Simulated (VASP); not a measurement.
OSZICAR of a VASP run on Sb2S3 (space group Pnma):

OSZICAR:
```
...
DAV:   5    -0.875389580926E+02    0.80690E-05   -0.24397E-05   328   0.160E-02    0.198E-02
DAV:   6    -0.875389592742E+02   -0.11816E-05   -0.11164E-05   360   0.983E-03    0.122E-02
DAV:   7    -0.875389592068E+02    0.67375E-07   -0.12177E-06   176   0.391E-03
  14 F= -.81524653E+02 E0= -.81524652E+02  d E =-.942864E-02
       N       E                     dE             d eps       ncg     rms          rms(c)
DAV:   1    -0.875685217393E+02   -0.29562E-01   -0.74820E-01   268   0.257E+00    0.751E-01
DAV:   2    -0.875684549201E+02    0.66819E-04   -0.62438E-02   320   0.797E-01    0.347E-01
DAV:   3    -0.875675332865E+02    0.92163E-03   -0.29983E-03   333   0.171E-01    0.222E-01
DAV:   4    -0.875669977575E+02    0.53553E-03   -0.10218E-03   336   0.995E-02    0.730E-02
DAV:   5    -0.875669396999E+02    0.58058E-04   -0.15571E-04   306   0.441E-02    0.326E-02
DAV:   6    -0.875669204096E+02    0.19290E-04   -0.67851E-05   352   0.224E-02    0.271E-02
DAV:   7    -0.875669194931E+02    0.91650E-06   -0.59686E-06   298   0.820E-03
  15 F= -.81525757E+02 E0= -.81525757E+02  d E =-.110478E-02
       N       E                     dE             d eps       ncg     rms          rms(c)
DAV:   1    -0.875575823358E+02    0.93381E-02   -0.10726E-01   268   0.972E-01    0.293E-01
DAV:   2    -0.875575666104E+02    0.15725E-04   -0.89618E-03   320   0.302E-01    0.129E-01
DAV:   3    -0.875574369744E+02    0.12964E-03   -0.43968E-04   333   0.653E-02    0.794E-02
DAV:   4    -0.875573735667E+02    0.63408E-04   -0.14056E-04   336   0.370E-02    0.268E-02
DAV:   5    -0.875573713020E+02    0.22647E-05   -0.21074E-05   314   0.162E-02    0.122E-02
DAV:   6    -0.875573719162E+02   -0.61417E-06   -0.82823E-06   336   0.800E-03
  16 F= -.81526362E+02 E0= -.81526362E+02  d E =-.170968E-02
       N       E                     dE             d eps       ncg     rms          rms(c)
DAV:   1    -0.875503990321E+02    0.69723E-02   -0.27421E-01   268   0.154E+00    0.348E-01
DAV:   2    -0.875513161247E+02   -0.91709E-03   -0.21581E-02   328   0.461E-01    0.164E-01
DAV:   3    -0.875511624430E+02    0.15368E-03   -0.79799E-04   341   0.966E-02    0.116E-01
DAV:   4    -0.875510609136E+02    0.10153E-03   -0.33904E-04   360   0.596E-02    0.493E-02
DAV:   5    -0.875510612436E+02   -0.33004E-06   -0.71099E-05   317   0.294E-02    0.225E-02
DAV:   6    -0.875510624452E+02   -0.12016E-05   -0.14339E-05   344   0.113E-02    0.151E-02
DAV:   7    -0.875510630058E+02   -0.56061E-06   -0.11863E-06   170   0.406E-03
  17 F= -.81528025E+02 E0= -.81528024E+02  d E =-.166250E-02
       N       E                     dE             d eps       ncg     rms          rms(c)
DAV:   1    -0.875487575559E+02    0.23049E-02   -0.23831E-02   268   0.453E-01    0.101E-01
DAV:   2    -0.875488396455E+02   -0.82090E-04   -0.18734E-03   328   0.136E-01    0.503E-02
DAV:   3    -0.875488269869E+02    0.12659E-04   -0.68338E-05   341   0.283E-02    0.361E-02
DAV:   4    -0.875488196806E+02    0.73063E-05   -0.32026E-05   360   0.183E-02    0.151E-02
DAV:   5    -0.875488207916E+02   -0.11110E-05   -0.68372E-06   298   0.914E-03    0.678E-03
DAV:   6    -0.875488211787E+02   -0.38709E-06   -0.10778E-06   176   0.338E-03
  18 F= -.81528127E+02 E0= -.81528127E+02  d E =-.176514E-02
       N       E                     dE             d eps       ncg     rms          rms(c)
DAV:   1    -0.875515951820E+02   -0.27744E-02   -0.80965E-02   268   0.853E-01    0.195E-01
DAV:   2    -0.875520612654E+02   -0.46608E-03   -0.73923E-03   333   0.266E-01    0.865E-02
DAV:   3    -0.875520104477E+02    0.50818E-04   -0.20660E-04   344   0.518E-02    0.598E-02
DAV:   4    -0.875519801451E+02    0.30303E-04   -0.71337E-05   341   0.253E-02    0.249E-02
DAV:   5    -0.875519731047E+02    0.70404E-05   -0.14375E-05   336   0.132E-02    0.127E-02
DAV:   6    -0.875519725909E+02    0.51379E-06   -0.37102E-06   248   0.601E-03
  19 F= -.81528713E+02 E0= -.81528713E+02  d E =-.585632E-03
       N       E                     dE             d eps       ncg     rms          rms(c)
DAV:   1    -0.875534297009E+02   -0.14566E-02   -0.29416E-02   268   0.514E-01    0.121E-01
DAV:   2    -0.875535981306E+02   -0.16843E-03   -0.27017E-03   333   0.161E-01    0.507E-02
DAV:   3    -0.875535796388E+02    0.18492E-04   -0.76548E-05   344   0.315E-02    0.345E-02
DAV:   4    -0.875535688805E+02    0.10758E-04   -0.25572E-05   341   0.152E-02    0.143E-02
DAV:   5    -0.875535659277E+02    0.29527E-05   -0.48475E-06   288   0.784E-03    0.759E-03
DAV:   6    -0.875535655679E+02    0.35982E-06   -0.13482E-06   146   0.382E-03
  20 F= -.81528762E+02 E0= -.81528762E+02  d E =-.634575E-03
       N       E                     dE             d eps       ncg     rms          rms(c)
DAV:   1    -0.875509275811E+02    0.26383E-02   -0.32537E-02   268   0.528E-01    0.111E-01
DAV:   2    -0.875510885119E+02   -0.16093E-03   -0.28091E-03   341   0.163E-01    0.572E-02
DAV:   3    -0.875510783290E+02    0.10183E-04   -0.75060E-05   336   0.299E-02    0.428E-02
DAV:   4    -0.875510742901E+02    0.40389E-05   -0.21796E-05   330   0.142E-02    0.190E-02
DAV:   5    -0.875510757625E+02   -0.14724E-05   -0.38543E-06   277   0.682E-03    0.705E-03
DAV:   6    -0.875510767871E+02   -0.10246E-05   -0.15772E-06   153   0.386E-03    0.358E-03
DAV:   7    -0.875510769346E+02   -0.14752E-06   -0.31645E-07   134   0.217E-03
  21 F= -.81529088E+02 E0= -.81529088E+02  d E =-.326177E-03
       N       E                     dE             d eps       ncg     rms          rms(c)
DAV:   1    -0.875467268135E+02    0.43500E-02   -0.69799E-02   268   0.773E-01    0.161E-01
DAV:   2    -0.875470760408E+02   -0.34923E-03   -0.60130E-03   341   0.238E-01    0.832E-02
DAV:   3    -0.875470531839E+02    0.22857E-04   -0.15859E-04   336   0.436E-02    0.629E-02
DAV:   4    -0.875470424489E+02    0.10735E-04   -0.46788E-05   330   0.207E-02    0.283E-02
DAV:   5    -0.875470442112E+02   -0.17624E-05   -0.84867E-06   309   0.996E-03    0.101E-02
DAV:   6    -0.875470457088E+02   -0.14976E-05   -0.34433E-06   266   0.544E-03    0.502E-03
DAV:   7    -0.875470459267E+02   -0.21784E-06   -0.55309E-07   134   0.275E-03
  22 F= -.81529178E+02 E0= -.81529178E+02  d E =-.416390E-03
       N       E                     dE             d eps       ncg     rms          rms(c)
DAV:   1    -0.875483403861E+02   -0.12947E-02   -0.68907E-03   268   0.243E-01    0.505E-02
DAV:   2    -0.875483747540E+02   -0.34368E-04   -0.59241E-04   341   0.747E-02    0.277E-02
DAV:   3    -0.875483718724E+02    0.28816E-05   -0.15807E-05   336   0.137E-02    0.208E-02
DAV:   4    -0.875483689723E+02    0.29001E-05   -0.44979E-06   282   0.655E-03    0.893E-03
DAV:   5    -0.875483678551E+02    0.11171E-05   -0.93582E-07   142   0.343E-03    0.305E-03
DAV:   6    -0.875483673979E+02    0.45723E-06   -0.43570E-07   134   0.207E-03
  23 F= -.81529200E+02 E0= -.81529200E+02  d E =-.438538E-03
       N       E                     dE             d eps       ncg     rms          rms(c)
DAV:   1    -0.875515630406E+02   -0.31952E-02   -0.15122E-02   268   0.363E-01    0.102E-01
DAV:   2    -0.875515818053E+02   -0.18765E-04   -0.11600E-03   320   0.110E-01    0.443E-02
DAV:   3    -0.875515635636E+02    0.18242E-04   -0.56155E-05   328   0.229E-02    0.290E-02
DAV:   4    -0.875515511717E+02    0.12392E-04   -0.17847E-05   320   0.134E-02    0.106E-02
DAV:   5    -0.875515496715E+02    0.15002E-05   -0.34798E-06   245   0.596E-03    0.569E-03
DAV:   6    -0.875515490741E+02    0.59738E-06   -0.59596E-07   143   0.242E-03
  24 F= -.81529407E+02 E0= -.81529407E+02  d E =-.206979E-03
       N       E                     dE             d eps       ncg     rms          rms(c)
DAV:   1    -0.875557029002E+02   -0.41532E-02   -0.29776E-02   268   0.510E-01    0.143E-01
DAV:   2    -0.875557409064E+02   -0.38006E-04   -0.22867E-03   320   0.154E-01    0.623E-02
DAV:   3    -0.875557047739E+02    0.36132E-04   -0.10968E-04   328   0.321E-02    0.410E-02
DAV:   4    -0.875556813067E+02    0.23467E-04   -0.36030E-05   320   0.190E-02    0.149E-02
DAV:   5    -0.875556790026E+02    0.23041E-05   -0.71470E-06   288   0.841E-03    0.815E-03
DAV:   6    -0.875556780873E+02    0.91528E-06   -0.90139E-07   146   0.310E-03
  25 F= -.81529368E+02 E0= -.81529368E+02  d E =-.167786E-03
       N       E                     dE             d eps       ncg     rms          rms(c)
DAV:   1    -0.875533652331E+02    0.23138E-02   -0.96793E-03   268   0.291E-01    0.836E-02
DAV:   2    -0.875533764438E+02   -0.11211E-04   -0.74179E-04   320   0.876E-02    0.354E-02
DAV:   3    -0.875533652269E+02    0.11217E-04   -0.37019E-05   328   0.186E-02    0.228E-02
DAV:   4    -0.875533606186E+02    0.46084E-05   -0.10615E-05   306   0.104E-02    0.817E-03
DAV:   5    -0.875533610097E+02   -0.39110E-06   -0.19790E-06   176   0.469E-03
  26 F= -.81529437E+02 E0= -.81529436E+02  d E =-.236034E-03
       N       E                     dE             d eps       ncg     rms          rms(c)
DAV:   1    -0.875526755815E+02    0.68504E-03   -0.65638E-03   268   0.237E-01    0.556E-02
DAV:   2    -0.875527124254E+02   -0.36844E-04   -0.53035E-04   328   0.734E-02    0.243E-02
DAV:   3    -0.875527100232E+02    0.24022E-05   -0.16692E-05   322   0.138E-02    0.172E-02
DAV:   4    -0.875527089140E+02    0.11091E-05   -0.55334E-06   288   0.766E-03    0.691E-03
DAV:   5    -0.875527093621E+02   -0.44807E-06   -0.13010E-06   145   0.384E-03
  27 F= -.81529515E+02 E0= -.81529515E+02  d E =-.785360E-04
```

Which electronic solver shows in the log?

It is blocked Davidson (ALGO = Normal, or the opening steps of other solvers). The INCAR had ALGO = Normal.

Can the final energy be trusted as converged?

The run converged. It stopped with EDIFF = 1E-6, NELM = 100, NSW = 50 and EDIFFG = -0.01 after 27 ionic steps (PBE GGA, plane waves, VASP's PBE PAW potentials (set 64)). Energy and stress use the plane-wave basis of the starting cell.

The structure comes from a computed database's Sb2S3 entry. This run relaxes it under an external pressure of 2 GPa, so F in the log is the enthalpy, which includes the pressure–volume term, and not the energy alone. Symmetry was kept, so distortions that lower it aren't found. The k-mesh is coarse (spacing up to 0.58 per Å, 2π included), so the numbers may not be converged in it. The run is one of a series of settings (EDIFFG = -0.01, IBRION = 2, ISIF = 3, NSW = 50, PSTRESS = 20 against the base run), some of them coarse on purpose.
